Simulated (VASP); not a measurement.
OSZICAR of a VASP run on C$_{31}$Si$_{32}$:

**OSZICAR**
```
       N       E                     dE             d eps       ncg     rms          rms(c)
DAV:   1    -0.550809629619E+03   -0.55081E+03   -0.96855E+00   632   0.784E+00    0.148E+01
DAV:   2    -0.550870634982E+03   -0.61005E-01   -0.28093E-01   698   0.121E+00    0.106E+01
DAV:   3    -0.550852671387E+03    0.17964E-01   -0.16200E-02   728   0.307E-01    0.628E+00
DAV:   4    -0.550846607495E+03    0.60639E-02   -0.50327E-03   708   0.155E-01    0.362E+00
DAV:   5    -0.550844681146E+03    0.19263E-02   -0.11410E-03   716   0.740E-02    0.207E+00
DAV:   6    -0.550844034886E+03    0.64626E-03   -0.31181E-04   700   0.419E-02    0.118E+00
DAV:   7    -0.550843826151E+03    0.20874E-03   -0.10861E-04   706   0.256E-02    0.669E-01
DAV:   8    -0.550843761343E+03    0.64807E-04   -0.26675E-05   444   0.135E-02    0.388E-01
DAV:   9    -0.550843742066E+03    0.19277E-04   -0.12460E-05   418   0.992E-03    0.219E-01
DAV:  10    -0.550843737282E+03    0.47849E-05   -0.35164E-06   404   0.533E-03
   1 F= -.55084374E+03 E0= -.55084374E+03  d E =-.104641E-12  mag=     1.0000
```

Task: Which electronic solver shows in the log?

Result: It is blocked Davidson (ALGO = Normal, or the opening steps of other solvers). The INCAR had ALGO = Normal.

Task: How was spin treated?

Result: Collinear spin (ISPIN = 2): the summary line carries one mag value, 1.00 μB in the cell.

Task: Can the final energy be trusted as converged?

Result: The calculation finished and met its thresholds. It stopped with EDIFF = 1E-5, NELM = 50 (HSE06 screened hybrid, plane waves, VASP's PBE PAW potentials (set 64)).  The cell is charged, with a uniform compensating background. The supercell is sampled at Γ alone, which is coarse: total energies, pressure and levels can be off, energies of defects by several tenths of an eV.

The cell is a supercell with a defect, built from SiC (zinc blende): vac_C, charge +1. The cell's shape comes from a PBE relaxation. The total moment is imposed (NUPDOWN), so this need not be the lowest spin state. The unpaired electron is spread over the whole cell (no site moment exceeds 0.01 μB) instead of sitting on the silicon atoms around the vacancy, so the energy may not be that of the defect's localised ground state, however well the SCF loop converged.
